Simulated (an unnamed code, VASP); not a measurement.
**One calculation of InBiF2, two programs**

```xyz
4
Lattice="4.9850 0.0000 0.0000 -2.4925 4.3171 0.0000 0.0000 0.0000 33.8133" Properties=species:S:1:pos:R:3 pbc="T T T"
In    0.0000    2.8781   16.2615
Bi    2.4925    1.4390   15.7378
F     0.0000    2.8781   18.3921
F     2.4925    1.4390   13.5521
```

Alike in both runs: task single point; functional PBE; dispersion D3(BJ); k mesh 9 × 9 × 1; occupations gaussian, width 0.1 eV; no spin polarisation.

|  | VASP | unnamed code |
| --- | --- | --- |
| version | VASP 6.6.1 | unnamed code |
| potentials or method | VASP PAW PBE potentials, release 64 (In_d, Bi_d, F) | scalar-relativistic, plane waves, PAW |
| plane-wave cutoff (eV) | 520 | 420 |
| valence electrons in the cell | 42 | 42 |

|  | VASP | unnamed code | unnamed code less VASP |
| --- | --- | --- | --- |
| gap on the k mesh at the Fermi level (eV) | none | none | - |
| rms of the force components (eV/Å) | 0.992 | 1.033 | +0.0410 |
| work function, face that differs most (eV) | 8.24 | 8.22 | -0.022 |

Atom by atom the forces differ by 0.041 eV/Å (rms over components). A gap of «none» marks a metal or a gap that the smearing closes. The functional is the same, so the differences come from potentials, cutoffs and numerics.

Caveats: spin-orbit coupling is left out, which moves the levels of the heavy elements.

Time and hardware:

|  | VASP | unnamed code |
| --- | --- | --- |
| wall time | not given | 30 s |
| run on | 1 core | 1 thread |
| processor | Intel Xeon Platinum 8488C (Sapphire Rapids) | Intel Xeon Platinum 8375C (Ice Lake) |
| launch command | `mpirun -np 1 vasp_std > vasp.out` | `dft run input.yaml --threads 1 --pin off --max-ram 3072MiB --backend cpu --events-out ev --progress --plain --runs-dir out` |

Each time is that of a single run on a host shared with other jobs, which can slow it. A time includes anything else that the run computed. The unnamed code was a development build. These times show the scale of the cost.
